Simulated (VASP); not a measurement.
NaTeRh:

```
Na Te Rh
1.0
     3.64537    0.00000    0.00000
    -1.82269    3.15699    0.00000
     0.00000    0.00000    5.05411
Na Te Rh
1 1 1
Direct
  0.33333 0.66667 0.23782
  0.00000 0.00000 0.01287
  0.66667 0.33333 0.74931
```

The cell was built by a generator and needn't be a form met in nature.

```yaml
Program: VASP 6.6.1
Task: relaxation of cell and atoms
Functional: PBEsol
Potentials_or_basis: VASP PAW PBE potentials, release 64 (Na_pv, Te, Rh_pv)
Cutoff: 600 eV
k_mesh: 8 × 8 × 5
Occupations: methfessel-paxton, width 0.1 eV
Spin: no spin polarisation
```

At the start: pressure 23.9 GPa; volume 19.39 Å³/atom.

Question: Where does the relaxation end?

Answer: Over 40 steps the energy falls by 998.1 meV/atom and the volume is 23.25 Å³/atom (+19.9 %); space group P-6m2 (No. 187, to 0.05 Å).

Step by step:
| step | energy change (eV) | largest force (eV/Å) | pressure (GPa) | volume (Å³) |
| --- | --- | --- | --- | --- |
| 1 | 0.0000 | 4.7776 | 23.86 | 58.16 |
| 2 | -1.9150 | 2.6261 | -7.03 | 85.84 |
| 3 | -1.9912 | 2.8319 | -4.25 | 78.71 |
| 4 | -2.5432 | 1.3464 | -0.24 | 75.31 |
| 5 | -2.6339 | 0.6750 | 3.89 | 73.14 |
| 6 | -2.7624 | 0.3256 | -0.55 | 78.07 |
| 7 | -2.7667 | 0.2722 | -1.38 | 79.19 |
| 8 | -2.7968 | 0.2117 | -0.72 | 77.87 |
| 9 | -2.8401 | 0.0584 | 1.71 | 73.88 |
| 10 | -2.8516 | 0.1182 | 1.35 | 73.84 |
| 11 | -2.8731 | 0.4155 | 0.16 | 73.65 |
| 12 | -2.8744 | 0.4969 | -0.25 | 73.55 |
| 13 | -2.8746 | 0.4766 | -0.13 | 73.58 |
| 14 | -2.8815 | 0.4922 | -0.31 | 73.48 |
| 15 | -2.8974 | 0.4849 | -0.88 | 73.16 |
| 16 | -2.8979 | 0.4662 | -2.10 | 72.42 |
| 17 | -2.9031 | 0.4580 | -1.41 | 72.83 |
| 18 | -2.9150 | 0.4368 | -0.99 | 72.06 |
| 19 | -2.9322 | 0.4819 | 0.14 | 70.11 |
| 20 | -2.9338 | 0.5011 | 0.67 | 69.28 |
| 21 | -2.9442 | 0.4586 | 0.34 | 69.26 |
| 22 | -2.9618 | 0.3351 | -0.60 | 69.19 |
| 23 | -2.9632 | 0.3094 | -0.94 | 69.16 |
| 24 | -2.9753 | 0.2812 | 0.18 | 68.00 |
| 25 | -2.9765 | 0.2661 | 0.71 | 67.51 |
| 26 | -2.9835 | 0.2027 | 0.29 | 67.88 |
| 27 | -2.9871 | 0.1289 | -0.22 | 68.39 |
| 28 | -2.9895 | 0.1041 | 0.35 | 68.16 |
| 29 | -2.9896 | 0.0981 | 0.50 | 68.10 |
| 30 | -2.9915 | 0.0706 | 0.23 | 68.56 |
| 31 | -2.9923 | 0.0733 | -0.05 | 69.04 |
| 32 | -2.9929 | 0.0648 | 0.08 | 69.08 |
| 33 | -2.9933 | 0.0533 | 0.26 | 69.13 |
| 34 | -2.9937 | 0.0430 | 0.10 | 69.36 |
| 35 | -2.9940 | 0.0328 | -0.11 | 69.68 |
| 36 | -2.9941 | 0.0271 | -0.06 | 69.70 |
| 37 | -2.9942 | 0.0196 | 0.01 | 69.74 |
| 38 | -2.9942 | 0.0157 | -0.02 | 69.75 |
| 39 | -2.9942 | 0.0084 | -0.08 | 69.79 |
| 40 | -2.9942 | 0.0073 | -0.04 | 69.76 |

Final structure:
```yaml
crystal:
  lattice:
    - [4.35119, 0.00000, 0.00000]
    - [-2.17560, 3.76824, 0.00000]
    - [0.00000, 0.00000, 4.25471]
  atoms:
    - { symbol: Na, position: [0.33333, 0.66667, 0.33359] }
    - { symbol: Te, position: [0.00000, 0.00000, 0.83367] }
    - { symbol: Rh, position: [0.66667, 0.33333, 0.83275] }
```

Caveat: the volume moved by over 15 % at a fixed basis, so the end points are rough; the PAW data sets were made with another functional, which shifts forces and pressure a little.

Time and hardware: the PBEsol cell relaxation behind this (3 atoms in its input) took 19 min of wall time on one MPI rank of Intel Xeon Platinum 8559C (Emerald Rapids). Launch command: `mpirun -np 1 vasp_std > vasp.out`. The host was shared, so the time is rough.
